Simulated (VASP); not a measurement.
All values below come from PBEsol GGA, VASP's PBE PAW potentials (set 64) (plane waves; VASP).

VASP ran on this input.

### POSCAR
```
PbF2(110) slab
1
    4.1688982290     0.0000000000     0.0000000000
    0.0000000000     5.8957128090     0.0000000000
    0.0000000000     0.0000000000    27.3948593387
Pb F
6 12
Direct
  0.0000000000   0.0000000000   0.3136546757
  0.5000000000   0.5000000000   0.3800137643
  0.0000000000   0.0000000000   0.4648680173
  0.5000000000   0.5000000000   0.5351319827
  0.0000000000   0.0000000000   0.6199862357
  0.5000000000   0.5000000000   0.6863453243
  0.5000000000   0.2369283232   0.3138755387
  0.0000000000   0.2412307409   0.3819852003
  0.0000000000   0.7587692591   0.3819852003
  0.5000000000   0.7630716768   0.3138755387
  0.5000000000   0.2495041978   0.4628239859
  0.0000000000   0.2504958022   0.5371760141
  0.0000000000   0.7495041978   0.5371760141
  0.5000000000   0.7504958022   0.4628239859
  0.5000000000   0.2587692591   0.6180147997
  0.0000000000   0.2630716768   0.6861244613
  0.0000000000   0.7369283232   0.6861244613
  0.5000000000   0.7412307409   0.6180147997
```

### INCAR
```
! general
SYSTEM  = PbF2(110) slab
PREC    = Normal
ENCUT   = 450   ! plane-wave cut-off (eV)
LREAL   = Auto   ! projection in real space or not
LASPH   = .True.   ! aspherical one-centre terms

! electronic loop
EDIFF   = 1E-6
NELM    = 100
NELMIN  = 4
ALGO    = Normal   ! blocked Davidson
LMAXMIX = 4   ! l cut-off of mixed one-centre charges

! smearing
ISMEAR  = 0   ! Gaussian
SIGMA   = 0.05

! functional
GGA     = PS   ! PBEsol

! output
LWAVE   = .False.
LCHARG  = .False.
LORBIT  = 11
LVHAR   = .True.

! other
LDIPOL  = .True.
IDIPOL  = 3
DIPOL   = 0.5 0.5 0.5
```

File KPOINTS:
```
K-points
0
gamma
5 4 1
0 0 0
```

POTCAR, in this order: Pb_d F (PBE.64 set). Program: vasp_std. Read from the step before: WAVECAR.

What VASP printed:

**OSZICAR**
```
       N       E                     dE             d eps       ncg     rms          rms(c)
DAV:   1    -0.888542002632E+02   -0.88854E+02   -0.44635E-05  2292   0.470E-02    0.148E-02
DAV:   2    -0.888541942989E+02    0.59643E-05   -0.19839E-05  2344   0.293E-02    0.117E-03
DAV:   3    -0.888541946757E+02   -0.37675E-06   -0.45287E-06  1720   0.850E-03    0.225E-03
DAV:   4    -0.888541946074E+02    0.68238E-07   -0.26781E-07  1176   0.367E-03
   1 F= -.88854195E+02 E0= -.88854195E+02  d E =-.967836E-12
```

File OUTCAR:
```
------------------------ aborting loop because EDIFF is reached ----------------------------------------
  FORCE on cell =-STRESS in cart. coord.  units (eV):
  Direction    XX          YY          ZZ          XY          YZ          ZX
  --------------------------------------------------------------------------------------
  Total       -5.1733654     -4.3769379     -4.1887970      0.0000000      0.0000000      0.0000000
  in kB      -12.3099716    -10.4148802     -9.9672007      0.0000000      0.0000000      0.0000000
  external PRESSURE =     -10.8973508 kB  Pullay stress =       0.0000000 kB
  volume of cell :      673.33
      direct lattice vectors                 reciprocal lattice vectors
     4.168898229  0.000000000  0.000000000     0.239871531  0.000000000  0.000000000
     0.000000000  5.895712809  0.000000000     0.000000000  0.169614775  0.000000000
     0.000000000  0.000000000 27.394859339     0.000000000  0.000000000  0.036503199
 POSITION                                       TOTAL-FORCE (eV/Angst)
 -----------------------------------------------------------------------------------
      0.00000      0.00000      8.59253        -0.000000      0.000000      0.013871
      2.08445      2.94786     10.41042        -0.000000      0.000000      0.021792
      0.00000      0.00000     12.73499        -0.000000      0.000000     -0.016414
      2.08445      2.94786     14.65987        -0.000000      0.000000      0.016414
      0.00000      0.00000     16.98444        -0.000000      0.000000     -0.021792
      2.08445      2.94786     18.80233        -0.000000      0.000000     -0.013871
      2.08445      1.39686      8.59858        -0.000000     -0.027077     -0.005487
      0.00000      1.42223     10.46443        -0.000000     -0.007418     -0.004755
      0.00000      4.47349     10.46443        -0.000000      0.007418     -0.004755
      2.08445      4.49885      8.59858         0.000000      0.027077     -0.005487
      2.08445      1.47101     12.67900        -0.000000     -0.007943      0.034346
      0.00000      1.47685     14.71586        -0.000000      0.007943     -0.034346
      0.00000      4.41886     14.71586        -0.000000     -0.007943     -0.034346
      2.08445      4.42471     12.67900        -0.000000      0.007943      0.034346
      2.08445      1.52563     16.93043        -0.000000      0.007418      0.004755
      0.00000      1.55100     18.79628        -0.000000      0.027077      0.005487
      0.00000      4.34472     18.79628        -0.000000     -0.027077      0.005487
      2.08445      4.37008     16.93043        -0.000000     -0.007418      0.004755
 -----------------------------------------------------------------------------------
    total drift:                                0.000000      0.000000      0.000000
  FREE ENERGIE OF THE ION-ELECTRON SYSTEM (eV)
  ---------------------------------------------------
  free  energy   TOTEN  =       -88.8541946074 eV

  energy  without entropy=      -88.8541946074  energy(sigma->0) =      -88.85419461

 total charge

# of ion       s       p       d       tot
------------------------------------------
    1        1.495   0.355   9.870  11.719
    2        1.534   0.314   9.867  11.715
    3        1.539   0.301   9.865  11.705
    4        1.539   0.301   9.865  11.705
    5        1.534   0.314   9.867  11.715
    6        1.495   0.355   9.870  11.719
    7        1.754   4.316   0.000   6.069
    8        1.754   4.318   0.000   6.072
    9        1.754   4.318   0.000   6.072
   10        1.754   4.316   0.000   6.069
   11        1.754   4.315   0.000   6.069
   12        1.754   4.315   0.000   6.069
   13        1.754   4.315   0.000   6.069
   14        1.754   4.315   0.000   6.069
   15        1.754   4.318   0.000   6.072
   16        1.754   4.316   0.000   6.069
   17        1.754   4.316   0.000   6.069
   18        1.754   4.318   0.000   6.072
--------------------------------------------------
tot         30.181  53.732  59.205 143.118
```
(Selected blocks of OUTCAR.)

This is a static run: the electronic loop converged and the atoms were held fixed, with forces of up to 0.035 eV/Å left on them.  At this cut-off the stress carries a Pulay error.

The cell is a thin slab with vacuum, built from PbF2 (fluorite, the β form): (110) face.
